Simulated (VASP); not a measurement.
VASP ran on this input.

INCAR:
```
SYSTEM = PtTe2
PREC = Accurate
ENCUT = 400
EDIFF = 1E-6
NELM = 100
ALGO = Normal
LREAL = .FALSE.
LASPH = .TRUE.
ISMEAR = 1
SIGMA = 0.1
LMAXMIX = 6
LWAVE = .FALSE.
LCHARG = .FALSE.
ISIF = 2
METAGGA = R2SCAN
LEPSILON = .TRUE.
```

**POSCAR**
```
PtTe2
1
    2.0553000000    -3.5598840000     0.0000000000
    2.0553000000     3.5598840000     0.0000000000
    0.0000000000     0.0000000000     5.3244000000
Te Pt
2 1
Direct
  0.3333330000   0.6666670000   0.2540000000
  0.6666670000   0.3333330000   0.7460000000
  0.0000000000   0.0000000000   0.0000000000
```

KPOINTS:
```
Automatic mesh
0
Gamma
7 7 5
0 0 0
```

POTCAR, in this order: Te Pt (PBE.64 set). Program: vasp_std.

The run wrote:

File standard output:
```
 POSCAR found type information on POSCAR TePt
 POSCAR found :  2 types and       3 ions
 Reading from existing POTCAR
 Reading from existing POTCAR

 -----------------------------------------------------------------------------
|                                                                             |
|               ----> ADVICE to this user running VASP <----                  |
|                                                                             |
|     You enforced a specific xc type in the INCAR file but a different       |
|     type was found in the POTCAR file.                                      |
|     I HOPE YOU KNOW WHAT YOU ARE DOING!                                     |
|                                                                             |
 -----------------------------------------------------------------------------

 LDA part: xc-table for (None), standard interpolation
 POSCAR, INCAR and KPOINTS ok, starting setup
 WAVECAR not read
 entering main loop
       N       E                     dE             d eps       ncg     rms          rms(c)
DAV:   1    -0.234579360671E+01   -0.23458E+01   -0.81511E+03   984   0.102E+03
DAV:   2    -0.105516833561E+03   -0.10317E+03   -0.10107E+03  1255   0.198E+02
DAV:   3    -0.108954207269E+03   -0.34374E+01   -0.34242E+01  1142   0.394E+01
DAV:   4    -0.108992980935E+03   -0.38774E-01   -0.38768E-01  1268   0.457E+00
DAV:   5    -0.108993623778E+03   -0.64284E-03   -0.64284E-03  1170   0.480E-01    0.117E+01
DAV:   6    -0.103793913443E+03    0.51997E+01   -0.48875E+00  1009   0.211E+01    0.887E+00
DAV:   7    -0.103601322206E+03    0.19259E+00   -0.74856E-01   967   0.939E+00    0.427E+00
DAV:   8    -0.103632095301E+03   -0.30773E-01   -0.11888E-01  1058   0.230E+00    0.122E+00
DAV:   9    -0.103619623068E+03    0.12472E-01   -0.53674E-02  1016   0.238E+00    0.262E-01
DAV:  10    -0.103620708033E+03   -0.10850E-02   -0.37098E-03  1079   0.446E-01    0.140E-01
DAV:  11    -0.103620842336E+03   -0.13430E-03   -0.38719E-04  1156   0.199E-01    0.867E-02
DAV:  12    -0.103620777894E+03    0.64441E-04   -0.21406E-04   995   0.152E-01    0.184E-02
DAV:  13    -0.103620780185E+03   -0.22904E-05   -0.14769E-05  1086   0.284E-02    0.480E-03
DAV:  14    -0.103620780084E+03    0.10105E-06   -0.29954E-07   529   0.469E-03
   1 F= -.10362078E+03 E0= -.10362001E+03  d E =-.231783E-02

 -----------------------------------------------------------------------------
|                                                                             |
|     EEEEEEE  RRRRRR   RRRRRR   OOOOOOO  RRRRRR      ###     ###     ###     |
|     E        R     R  R     R  O     O  R     R     ###     ###     ###     |
|     E        R     R  R     R  O     O  R     R     ###     ###     ###     |
|     EEEEE    RRRRRR   RRRRRR   O     O  RRRRRR       #       #       #      |
|     E        R   R    R   R    O     O  R   R                               |
|     E        R    R   R    R   O     O  R    R      ###     ###     ###     |
|     EEEEEEE  R     R  R     R  OOOOOOO  R     R     ###     ###     ###     |
|                                                                             |
|     You have switched on METAGGA and linear-response routines. This         |
|     combination is currently not supported. If you have selected            |
|     LEPSILON=.TRUE., you can try using LCALCEPS=.TRUE. instead. In all      |
|     other cases, VASP will stop. SOOO sorry...                              |
|                                                                             |
|       ---->  I REFUSE TO CONTINUE WITH THIS SICK JOB ... BYE!!! <----       |
|                                                                             |
 -----------------------------------------------------------------------------
```

**Question.** Read input and log: which fault does this run have?
A. a hybrid functional was run with ALGO = VeryFast
B. one atom is typed twice, on or next to the same site
C. LDAUL, LDAUU and LDAUJ hold more entries than there are species
D. LEPSILON was set with a meta-GGA

**Answer.** D, LEPSILON was set with a meta-GGA. VASP stops with an error: You have switched on METAGGA and linear-response routines. This combination is currently not supported. If you have selected LEPSILON=.TRUE., you can try using LCALCEPS=.TRUE. instead. In all other cases, VASP will stop. SOOO sorry... ----> I REFUSE TO CONTINUE WITH THIS SICK JOB ... BYE!!! <----

To mend it, use a GGA with LEPSILON, or finite fields (LCALCEPS) with the meta-GGA. The plain static run on this cell (PBE GGA, plane waves, VASP's PBE PAW potentials (set 64)) converges, and its OSZICAR ends with
```
   1 F= -.13564918E+02 E0= -.13564356E+02  d E =-.168548E-02
```

The compound is PtTe2 in the 1T layered structure. The cell was not relaxed at this level.
